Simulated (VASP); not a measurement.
# Cu₁₁N₄: saddle point by the improved dimer method

Cu₁₁N₄, defect, 15 atoms in the cell. PBE, improved dimer method; PAW potentials Cu, N (PBE set).

Path: a Cu atom hops into a neighbouring Cu vacancy; Atoms free in the vibrations (from 0): 1, 3, 4, 7, 11.

## Input

INCAR.step1:
```
SYSTEM = Cu11N4
ALGO = Normal ; EDIFF = 1E-7
EDIFFG = -0.005 ; ENCUT = 400
IBRION = 2 ; ISIF = 2
ISMEAR = 0 ; ISYM = 0
KPAR = 8 ; LASPH = .TRUE.
LCHARG = .FALSE. ; LREAL = .FALSE.
LWAVE = .FALSE. ; NELM = 100
NSW = 100 ; POTIM = 0.5
PREC = Accurate ; SIGMA = 0.05
```

INCAR.step2, as INCAR.step1 but for:
```
- EDIFF = 1E-7
- EDIFFG = -0.005
+ EDIFF = 1E-6
+ EDIFFG = -0.02
```

INCAR.step3, as INCAR.step2 but for:
```
- IBRION = 2
- ISIF = 2
- NSW = 100
- POTIM = 0.5
+ IBRION = 44
+ NSW = 600
```

INCAR.step4, as INCAR.step3 but for:
```
- EDIFF = 1E-6
- EDIFFG = -0.02
- IBRION = 44
- NSW = 600
+ EDIFF = 1E-7
+ IBRION = 5
+ NFREE = 2
+ NSW = 1
+ POTIM = 0.015
```

KPOINTS:
```
k-points
0
Gamma
  3 3 3
```

POSCAR.step1:
```
Cu11N4
1.0
   -3.8070000000      3.8070000000      3.8070000000
    3.8070000000     -3.8070000000      3.8070000000
    3.8070000000      3.8070000000     -3.8070000000
Cu N
11 4
Direct
    0.7500000000      0.7500000000      0.0000000000
    0.7500000000      0.2500000000      0.5000000000
    0.2500000000      0.7500000000      0.5000000000
    0.2500000000      0.0000000000      0.2500000000
    0.7500000000      0.5000000000      0.2500000000
    0.7500000000      0.0000000000      0.7500000000
    0.2500000000      0.5000000000      0.7500000000
    0.0000000000      0.2500000000      0.2500000000
    0.5000000000      0.7500000000      0.2500000000
    0.5000000000      0.2500000000      0.7500000000
    0.0000000000      0.7500000000      0.7500000000
    0.0000000000      0.0000000000      0.0000000000
    0.5000000000      0.5000000000      0.0000000000
    0.5000000000      0.0000000000      0.5000000000
    0.0000000000      0.5000000000      0.5000000000
```

POSCAR.step2:
```
Cu11N4
1.0
   -3.8070000000      3.8070000000      3.8070000000
    3.8070000000     -3.8070000000      3.8070000000
    3.8070000000      3.8070000000     -3.8070000000
Cu N
11 4
Direct
    0.7500000000      0.7500000000      0.0000000000
    0.7500000000      0.2500000000      0.5000000000
    0.2500000000      0.7500000000      0.5000000000
    0.2500000000      0.2500000000      0.0000000000
    0.7500000000      0.5000000000      0.2500000000
    0.7500000000      0.0000000000      0.7500000000
    0.2500000000      0.5000000000      0.7500000000
    0.0000000000      0.2500000000      0.2500000000
    0.5000000000      0.7500000000      0.2500000000
    0.5000000000      0.2500000000      0.7500000000
    0.0000000000      0.7500000000      0.7500000000
    0.0000000000      0.0000000000      0.0000000000
    0.5000000000      0.5000000000      0.0000000000
    0.5000000000      0.0000000000      0.5000000000
    0.0000000000      0.5000000000      0.5000000000
```

POSCAR.step3:
```
Cu11N4                                  
1.0
   -3.8070000000      3.8070000000      3.8070000000
    3.8070000000     -3.8070000000      3.8070000000
    3.8070000000      3.8070000000     -3.8070000000
Cu N
11 4
Direct
    0.7451546753      0.7451574506      1.0107221267
    0.7476975632      0.2391423438      0.5055409773
    0.2444966480      0.7362801965      0.4976035284
    0.2970769918      0.1482712197      0.1662657340
    0.7448554337      0.4881618906      0.2551848295
    0.7515678410     -0.0057964384      0.7553144362
    0.2467529920      0.4895446450      0.7622390617
    0.0030489177      0.2457406667      0.2647342030
    0.4977665434      0.7401612373      0.2549786640
    0.4932569519      0.2391500491      0.7543574872
    0.0044946302      0.7436907725      0.7568408385
    0.9686749901      0.9784538057      0.9933121800
    0.5004880032      0.4823566769      1.0032733945
    0.5028897953      0.9890788726      0.5050456089
    0.9989671655      0.4915905611      0.5050528802

   -0.0000035587      0.0745861729     -0.0419612073
    0.0000035877      0.0272379294     -0.0598212841
   -0.0000027095      0.0272349478     -0.0419896576
    0.0000001875     -0.6803456431      0.6798299261
   -0.0000024499      0.0595784186     -0.0269708904
    0.0000022425      0.0422897140     -0.0748436944
    0.0000021185      0.0422526896     -0.0269688013
   -0.0002606338      0.0745840044     -0.0748488510
    0.0175630294      0.0272260386     -0.0269692693
   -0.0175648193      0.0272329372     -0.0269622436
    0.0002673512      0.0745857086     -0.0748522932
   -0.0000052709      0.0483698353     -0.0486509780
   -0.0000003790      0.0509116885     -0.0531727205
    0.0000014573      0.0533429726     -0.0509088486
   -0.0000001530      0.0509125856     -0.0509091867
```

POSCAR.step4:
```
Cu11N4
1.0
   -3.8070000000      3.8070000000      3.8070000000
    3.8070000000     -3.8070000000      3.8070000000
    3.8070000000      3.8070000000     -3.8070000000
Cu N
11 4
Selective dynamics
Direct
    0.7629239469      0.7431420289      0.0192740932  F F F
    0.7316012049      0.2337106014      0.4968208190  T T T
    0.2319437725      0.7391513477      0.4917134473  F F F
    0.3453852876      0.1676865755      0.1841140550  T T T
    0.7313944595      0.4805330013      0.2494551032  T T T
    0.7631511327      0.0035001488      0.7590687083  F F F
    0.2317615736      0.4756118353      0.7551642869  F F F
    0.0057595122      0.2427635705      0.2587348160  T T T
    0.4775599703      0.7291719839      0.2459765458  F F F
    0.4775520138      0.2301218842      0.7450074264  F F F
    0.0076138238      0.7487941797      0.7646089730  F F F
    0.9939937716      0.9894189758      0.0053237422  T T T
    0.4981313881      0.4946636069      0.0009719982  F F F
    0.4980970683      0.9850315459      0.5106114397  F F F
    0.9903202166      0.4876826638      0.5036204959  F F F
```

POSCAR.step5:
```
Cu11N4
1.0
   -3.8070000000      3.8070000000      3.8070000000
    3.8070000000     -3.8070000000      3.8070000000
    3.8070000000      3.8070000000     -3.8070000000
Cu N
11 4
Selective dynamics
Direct
    0.7500002766      0.7500003691      0.9999999465  F F F
    0.7499999594      0.2500000990      0.4999998419  T T T
    0.2500005825      0.7500007120      0.4999998461  F F F
    0.2549951538      0.0078376819      0.2471589498  T T T
    0.7393218928      0.4921640442      0.2471594219  T T T
    0.7606789300      0.0078355768      0.7528417703  F F F
    0.2450062810      0.4921618765      0.7528429410  F F F
    0.0078396222      0.2549962897      0.2471582907  T T T
    0.4921625883      0.7393198513      0.2471584541  F F F
    0.4921604033      0.2450039540      0.7528416842  F F F
    0.0078374592      0.7606805096      0.7528416268  F F F
    0.9992583911      0.9992590160      0.9999991092  T T T
    0.5007403628      0.5007410194      0.9999991474  F F F
    0.4999990824      0.9999995865      0.4999996962  F F F
    0.9999990147      0.4999994140      0.4999992738  F F F
```

Commands (each step's output is kept before the next begins):
```
cat potpaw_PBE.64/Cu/POTCAR potpaw_PBE.64/N/POTCAR > POTCAR
cp INCAR.step1 INCAR
cp POSCAR.step1 POSCAR
mpirun -np 8 vasp_std > vasp.out
cp INCAR.step2 INCAR
cp POSCAR.step2 POSCAR
mpirun -np 8 vasp_std > vasp.out
# the block under the positions in POSCAR is the starting axis: the straight line between the two relaxed ends
cp INCAR.step3 INCAR
cp POSCAR.step3 POSCAR
mpirun -np 8 vasp_std > vasp.out
# POSCAR: the saddle point
cp INCAR.step4 INCAR
cp POSCAR.step4 POSCAR
mpirun -np 8 vasp_std > vasp.out
# POSCAR: the relaxed minimum
cp POSCAR.step5 POSCAR
mpirun -np 8 vasp_std > vasp.out
```

## Result

- Barrier (eV): 0.590
- Barrier with zero-point energies (eV): 0.586
- Imaginary frequency (cm⁻¹): 35
- Imaginary modes at the saddle: 1
- Attempt frequency (THz): 2.6
- Force evaluations of the dimer: 73
- Largest force left (eV/Å): 0.0102

Vibrations (cm⁻¹; a negative value is imaginary):

| Mode | Minimum | Saddle |
|---|---|---|
| 1 | 645 | 639 |
| 2 | 644 | 630 |
| 3 | 445 | 491 |
| 4 | 305 | 299 |
| 5 | 288 | 279 |
| 6 | 263 | 255 |
| 7 | 242 | 218 |
| 8 | 122 | 151 |
| 9 | 110 | 134 |
| 10 | 105 | 111 |
| 11 | 103 | 106 |
| 12 | 100 | 98 |
| 13 | 94 | 93 |
| 14 | 85 | 57 |
| 15 | 81 | -35 |

Harmonic rate, classical:

| Temperature (K) | Jumps per second |
|---|---|
| 300 | 3.1e+02 |
| 600 | 2.8e+07 |
| 900 | 1.3e+09 |

The cell is Cu3N (16 atoms) with one Cu atom missing.

Limits: the run has no spin polarisation, which an open-shell defect would need; the cell holds 15 atoms, so the vacancy or interstitial meets its own images and the barrier isn't that of a lone defect; the attempt frequency counts five atoms alone, the hopping one and four around it, while all others are held.

VASP 6.6.1 took 4135 s on 8 cores (Intel Xeon Platinum 8488C (Sapphire Rapids)), a shared host.
